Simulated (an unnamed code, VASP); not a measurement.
# SnTe: VASP beside the unnamed code, part 2 of 2

Wanted: the spread between two codes on one cell, functional and k mesh. The cell is taken from a series of runs on this material, whose earlier steps may have relaxed, scaled, displaced or heated it; both programs get it as it stands.

VASP 6.6.1 and the unnamed code.

So far: Starting point; VASP: single point, PBE, spin-orbit coupling.

### Step 3. The unnamed code: single point, PBE, spin-orbit coupling

Level of this step: the unnamed code beside VASP: Kohn-Sham DFT, plane waves, PBE, spin-orbit coupling (unnamed code).

The unnamed code runs on its PAW fully relativistic soft_1 files.

The same cell, functional, mesh and smearing now go to the unnamed code, which takes its cutoff from its data sets.

The input, input.yaml:

```yaml
crystal:
  lattice:
    - [4.6996032096, 0.0, 0.0]
    - [0.0, 4.544719793, 0.0]
    - [0.0, 0.0, 41.6]
  atoms:
    - { symbol: Sn, position: [0.0794067284, 0.25, 0.3905027063] }
    - { symbol: Sn, position: [0.5813456068, 0.75, 0.4603945484] }
    - { symbol: Te, position: [0.5175061868, 0.75, 0.3897058826] }
    - { symbol: Te, position: [0.0158126123, 0.25, 0.4604911314] }
    - { symbol: Sn, position: [0.9205932716, 0.75, 0.6094972937] }
    - { symbol: Sn, position: [0.4186543932, 0.25, 0.5396054516] }
    - { symbol: Te, position: [0.4824938132, 0.25, 0.6102941174] }
    - { symbol: Te, position: [0.9841873877, 0.75, 0.5395088686] }
  periodic: [true, true, false]
kpoints:
  mp_grid: { grid: [4, 4, 1] }
  band_path:
    path:
      - [0.0, 0.0, 0.0]
      - [0.5, 0.0, 0.0]
      - [0.5, 0.5, 0.0]
      - [0.0, 0.5, 0.0]
      - [0.4, 0.0, 0.0]
    npoints: 1
hamiltonian:
  xc: pbe
  pseudopotentials: { kind: paw_fr, paw: { folder: soft_1 } }
scf:
  occupations: { method: fermi_dirac, width: 0.02 }
  n_extra_bands: 12
magnetization:
  noncollinear: true
  spin_orbit: true
output:
  eigenvalues: true
  forces: true
  stress: true
  write_density: true
  write_potential: true
  elf: true
  volumetric_format: npy
```

The run is started by

```sh
$ dft run input.yaml --threads 3 --pin off --max-ram 92160MiB --backend cuda --events-out ev --progress --plain --runs-dir out --devices 1 --max-vram 13GiB
```

Numbers of over 12 decimals in the logs are rounded to 6 here.

What it wrote:

```text
scf.n_extra_bands = 12 over 120 filled bands (N_el = 120.0): the run solves 132 bands
GPUs: using 1 of 1 available (devices: 1).
Engine: dft, x86_64-unknown-linux-gnu
Pseudopotentials: kind: paw_fr
Pseudopotential: Sn, paw, valence charge 14, recommended cutoff 420 eV (normal), soft_1/Sn.paw
Pseudopotential: Te, paw, valence charge 16, recommended cutoff 420 eV (normal), soft_1/Te.paw
Functional definition: PBE
  parameter kappa = 0.804
  parameter beta = 0.066725
  exchange = pbe_x(kappa = kappa, mu = beta*pi^2/3)
  correlation = pbe_c(beta = beta)
non-collinear run that drives no moment, with spin-orbit: no starting moment large enough to seed its density (crystal.atoms[].spin), no starting occupations that ask for one, no magnetisation constraint and no magnetic field, so the semilocal B_xc is pinned to zero
device memory: the entry about to start is reckoned to put 10.5 GiB on a device that reports 41.4 GiB free (of which the cap on the GPU budget leaves the run 13.0 GiB)
GPU FFT provider: cuFFT
GPU libraries: cuBLAS 13.8.2, cuFFT 12.4.0, cuSOLVER 12.3.4
Crystal: 8 atoms, lattice volume = 888.509 Å³
Basis set: ecut = 420 eV, 17335 PW (Γ), exchange–correlation on 64×64×576 points (8 copies of the dense FFT grid, shifted against one another)
Bands: 132, of which v1, the nominal top of the filled ones, is band 120 counted from 1 (119 counted from 0)
Symmetry: 4 space group operations + 4 with time reversal
Magnetic group: BNS 11.51 (UNI 58), of the structure as read, at distance tolerance 9.6e-5 Å
k-points: 9 of 16
Projection manifold: j_resolved (fully-relativistic pseudo-atomic orbitals)
Non-local potential: Sn, projectors of the file, resolved by j, l = 0: 2, l = 1: 4, l = 2: 4, l = 3: 2
Non-local potential: Te, projectors of the file, resolved by j, l = 0: 2, l = 1: 4, l = 2: 4, l = 3: 2
PAW form: soft (Blöchl's): semilocal exchange-correlation on the pseudo side does not see the compensation charge
PAW one-centre angular grid: Sn, 590 points (default); XC on 96 Gauss nodes
PAW one-centre angular grid: Te, 590 points (default); XC on 64 Gauss nodes
Initial density: superposition of atomic densities (neutral atoms: chi_scale 0, normalization atom)
Initial wavefunctions: pseudopotential atomic-orbital guess
GPU buffer pool allocated for 294912 grid points (all kernels)
GPU transforms: local potential and band sums: pruned to the plane-wave sphere, on 32×32×288
Functional: x = pbe(κ = 0.804, μ = 0.219515), c = pbe(β = 0.066725)
iter 1 solved again at ethr=1.15e-3 eV; its pass at ethr=3.10e-3 eV (dr2=1.38e0 eV) is discarded
SCF iter   1: F=—  HF=-52039.021916 eV  |F-HF|=—  |Δ(HF+E_count)|=         —  Δρ=8.77e-3  dr2=1.39e0  dr2_m=0.00e0 (ungated)  ethr=1.15e-3  |M|=0.00e0 ∫|m|=0.00e0 μB  |m|>n=0.0e0 m-floor=0.0e0 τ_xc=0.0e0  β_m=0.30  ⟨swp⟩=2.0  Hψ=4650  notcnv=0
preconditioner: auto → Resta (q_TF=auto, 1.954 Å⁻¹)  ε∞=2.3  [insulator: Δε(μ)=1.281 eV  Ē_g=6.939 eV  σ=0.020 eV  W_gap=1.00  n_scr=120 (ndim 8)  ℏωp=7.9 eV  f_vac=0.673  D(μ)=0.00/eV (n_scr^D=0)  ε∞_Penn≈2.3  vacuum switching on, ρ_ref=3.5e-3 e/Å³]
spin=Noncollinear: Resta preconditioning applied to the charge; magnetization (m_x, m_y, m_z) channels mix plain (no charge-response kernel on spin).
SCF iter   2: F=—  HF=-52038.791567 eV  |F-HF|=—  |Δ(HF+E_count)|=   2.30e-1  Δρ=5.79e-3  dr2=4.56e-1  dr2_m=0.00e0 (ungated)  ethr=1.15e-3  |M|=0.00e0 ∫|m|=0.00e0 μB  |m|>n=0.0e0 m-floor=0.0e0 τ_xc=0.0e0  β_m=0.49  ⟨swp⟩=2.7  Hψ=790  notcnv=0
SCF iter   3: F=—  HF=-52038.742478 eV  |F-HF|=—  |Δ(HF+E_count)|=   4.91e-2  Δρ=2.13e-3  dr2=2.37e-1  dr2_m=0.00e0 (ungated)  ethr=3.80e-4  |M|=0.00e0 ∫|m|=0.00e0 μB  |m|>n=0.0e0 m-floor=0.0e0 τ_xc=0.0e0  β_m=0.46  ⟨swp⟩=4.7  Hψ=1036  notcnv=0
SCF iter   4: F=—  HF=-52038.727336 eV  |F-HF|=—  |Δ(HF+E_count)|=   1.51e-2  Δρ=1.40e-3  dr2=3.33e-2  dr2_m=0.00e0 (ungated)  ethr=1.98e-4  |M|=0.00e0 ∫|m|=0.00e0 μB  |m|>n=0.0e0 m-floor=0.0e0 τ_xc=0.0e0  β_m=0.53  ⟨swp⟩=3.2  Hψ=863  notcnv=0  defer=52
SCF iter   5: F=—  HF=-52038.728493 eV  |F-HF|=—  |Δ(HF+E_count)|=   1.16e-3  Δρ=3.82e-4  dr2=2.12e-3  dr2_m=0.00e0 (ungated)  ethr=2.78e-5  |M|=0.00e0 ∫|m|=0.00e0 μB  |m|>n=0.0e0 m-floor=0.0e0 τ_xc=0.0e0  β_m=0.63  ⟨swp⟩=2.9  Hψ=828  notcnv=0  defer=52
SCF iter   6: F=—  HF=-52038.729162 eV  |F-HF|=—  |Δ(HF+E_count)|=   6.69e-4  Δρ=1.13e-4  dr2=1.46e-4  dr2_m=0.00e0 (ungated)  ethr=1.77e-6  |M|=0.00e0 ∫|m|=0.00e0 μB  |m|>n=0.0e0 m-floor=0.0e0 τ_xc=0.0e0  β_m=0.77  ⟨swp⟩=3.2  Hψ=1207  notcnv=0  defer=52
SCF iter   7: F=—  HF=-52038.728400 eV  |F-HF|=—  |Δ(HF+E_count)|=   7.62e-4  Δρ=3.66e-5  dr2=2.41e-5  dr2_m=0.00e0 (ungated)  ethr=1.22e-7  |M|=0.00e0 ∫|m|=0.00e0 μB  |m|>n=0.0e0 m-floor=0.0e0 τ_xc=0.0e0  β_m=0.68  ⟨swp⟩=3.8  Hψ=1393  notcnv=0  defer=52
SCF iter   8: F=—  HF=-52038.729160 eV  |F-HF|=—  |Δ(HF+E_count)|=   7.60e-4  Δρ=1.05e-5  dr2=1.11e-6  dr2_m=0.00e0 (ungated)  ethr=2.01e-8  |M|=0.00e0 ∫|m|=0.00e0 μB  |m|>n=0.0e0 m-floor=0.0e0 τ_xc=0.0e0  β_m=0.81  ⟨swp⟩=3.8  Hψ=1387  notcnv=0  defer=52
SCF iter   9: F=—  HF=-52038.729161 eV  |F-HF|=—  |Δ(HF+E_count)|=   3.81e-7  Δρ=4.19e-6  dr2=2.96e-7  dr2_m=0.00e0 (ungated)  ethr=9.26e-10  |M|=0.00e0 ∫|m|=0.00e0 μB  |m|>n=0.0e0 m-floor=0.0e0 τ_xc=0.0e0  β_m=0.77  ⟨swp⟩=3.0  Hψ=1243  notcnv=0  defer=52
SCF iter  10: F=-52038.729161 eV  HF=-52038.729161 eV  |F-HF|=4.95e-10  |Δ(HF+E_count)|=   2.86e-8  Δρ=9.12e-7  dr2=8.46e-9  dr2_m=0.00e0 (ungated)  ethr=8.33e-11  |M|=0.00e0 ∫|m|=0.00e0 μB  |m|>n=0.0e0 m-floor=0.0e0 τ_xc=0.0e0  ⟨swp⟩=25.4  Hψ=6863  notcnv=0
SCF 1 converged in 10 iterations: F = -52038.729161 eV  dr2 = 8.46e-9
  greatest PAW one-centre occupation: 0.997 electrons in one spin orbital (limit 2), on the Te atom at site 7 (counted from 0), in its partial waves of l = 2
device memory: the entry about to start is reckoned to put 6.8 GiB on a device that reports 41.0 GiB free (of which the cap on the GPU budget leaves the run 13.0 GiB)
NSCF: frozen V_eff on 5 k-points
SCF converged after 10 iterations
Magnetization: |M| = 0.0000 μB,  M = (+0.0000, +0.0000, +0.0000) μB
Absolute magnetization: 0.0000 μB (∫|m|)
  site 0: m = (+0.0000, +0.0000, +0.0000) μB, |m| = 0.0000 μB  (R = 1.21 Å)
  site 1: m = (+0.0000, +0.0000, +0.0000) μB, |m| = 0.0000 μB  (R = 1.22 Å)
  site 2: m = (+0.0000, +0.0000, +0.0000) μB, |m| = 0.0000 μB  (R = 1.22 Å)
  site 3: m = (+0.0000, +0.0000, +0.0000) μB, |m| = 0.0000 μB  (R = 1.21 Å)
  site 4: m = (+0.0000, +0.0000, +0.0000) μB, |m| = 0.0000 μB  (R = 1.21 Å)
  site 5: m = (+0.0000, +0.0000, +0.0000) μB, |m| = 0.0000 μB  (R = 1.22 Å)
  site 6: m = (+0.0000, +0.0000, +0.0000) μB, |m| = 0.0000 μB  (R = 1.22 Å)
  site 7: m = (+0.0000, +0.0000, +0.0000) μB, |m| = 0.0000 μB  (R = 1.21 Å)
Free energy (F): -52038.729161 eV
Harris-Foulkes:  -52038.729161 eV  (|F-HF|=4.95e-10)
Internal energy: -52038.729161 eV  (E = F + TS)
E sigma→0 (E₀):  -52038.729161 eV
Fermi energy:    -3.980042 eV
--- Per-component energies (eV) ---
  E_band       = -3018.167020
  E_kinetic    = 1350.139562
  E_local      = -401792.065012  (includes V_loc(G=0)·N_el)
  E_nonlocal   = 848.962056
  E_hartree    = 200087.579140
  E_xc         = -989.387775
  E_vxc        = -722.537320  (∫ρ·V_xc dr)
  E_paw        = -36182.986319  (= ΣΔE_a)
  E_vpaw       = -2877.815751  (= ΣTr[D̂ρ^β])
  E_aug_tail   = 0.001537  (compensation charges beyond the density's cutoff)
  E_ewald      = 184639.027650
  E_smearing   = -0.000000  (= −TS)
  E_closure    = -0.000000  (closes the sum)
  Σ components = -52038.729161   (vs F -52038.729161, Δ=0.00e0)
--- Forces (eV/Å), atoms counted from 1 ---
  atom   1  Sn     0.02429828    -0.00000000     0.01274354
  atom   2  Sn     0.00703861    -0.00000000    -0.04170433
  atom   3  Te    -0.02346330     0.00000000    -0.00860882
  atom   4  Te     0.01330677     0.00000000    -0.04323099
  atom   5  Sn    -0.02429828     0.00000000    -0.01274354
  atom   6  Sn    -0.00703861     0.00000000     0.04170433
  atom   7  Te     0.02346330    -0.00000000     0.00860882
  atom   8  Te    -0.01330677    -0.00000000     0.04323099
  max |Σ_I F_I| component: 6.94e-18 eV/Å
--- 2D stress c σ (N/m, compression-positive) ---
       -0.225835      -0.000000       0.000000
       -0.000000       0.108010       0.000000
        0.000000       0.000000       0.000000
  P = ½ c Tr σ = -0.0589 N/m
--- Band table (eV; the first three rows and the last of 9) ---
  k-point 0: bands = [... 116 lower, -5.0108, -5.0108, -4.7202, -4.7202, -3.3290, -3.3290, -2.1118, -2.1118, ... 8 higher]
  k-point 1: bands = [... 116 lower, -4.9072, -4.9072, -4.8257, -4.8257, -3.2687, -3.2687, -2.7830, -2.7830, ... 8 higher]
  k-point 2: bands = [... 116 lower, -4.7876, -4.7876, -4.7876, -4.7876, -3.3295, -3.3295, -3.3295, -3.3295, ... 8 higher]
  k-point 8: bands = [... 116 lower, -5.7692, -5.7692, -5.7692, -5.7692, -1.8711, -1.8711, -1.8711, -1.8711, ... 8 higher]
  ° read free of the cell's end (the report's vacuum.weakly_bound_levels)
```

It took 14 s on 1 × NVIDIA H100 80GB HBM3 (shared by up to 6 runs) with 3 threads of AMD EPYC 7R13 (Zen 3), shared host; peak memory 2.2 GiB.

### Step 4. Comparison

Known differences besides the potentials themselves: spin-orbit coupling enters by fully relativistic files in the unnamed code and inside the spheres in VASP; the unnamed code cuts the interaction across the vacuum, VASP repeats the sheet with a dipole correction (LDIPOL); the data sets hold 120 valence electrons in the unnamed code (on its PAW fully relativistic soft_1 files) and 80 in VASP; the cutoff is 420 eV in the unnamed code and 400 eV in VASP. Total energies have different zeros and are not compared.

Both answers:

| quantity | unnamed code | VASP | difference |
| --- | --- | --- | --- |
| gap on the k mesh (eV) | 1.167 | 1.171 | -0.004 |

The largest component of a force difference here is 15 meV/Å. A gap on the mesh is an upper bound, since the band edges may lie between its points. Where the cell holds vacuum, a pressure given here is an average over it and none of the material.

### Step 5. What came out

```yaml
difference_in_gap_on_the_k_mesh_single_point_pbe_spin_orbit_coupling: -0.0045 eV
r_m_s_force_difference_single_point_pbe_spin_orbit_coupling: 9.4 meV/Å
```

What this shows: The r.m.s. force difference is 9.4 meV/Å (single point, PBE, spin-orbit coupling), within the 12 meV/Å picked in this series as the mark of a large difference. The data sets hold unlike numbers of valence electrons (120 in the unnamed code and 80 in VASP), so part of the differences may come from the potentials. Such differences can come from data sets, numerical settings and the points named under the comparisons, not from the functional's error against experiment.

[Lines on the potential files, build, host, timing and source positions are cut from VASP's logs without a mark.]

[Logs are printed without paths, hosts, clocks, repeated set-up lines and the standing remarks that a program may print on its own settings, such as how far it seeks lower states.]

[Hosts, paths, dates, database ids (printed as entryN), source tags and the programs' standing remarks are cut or masked in the printed files.]

[VASP runs that did not converge can be left out without a line of their own.]
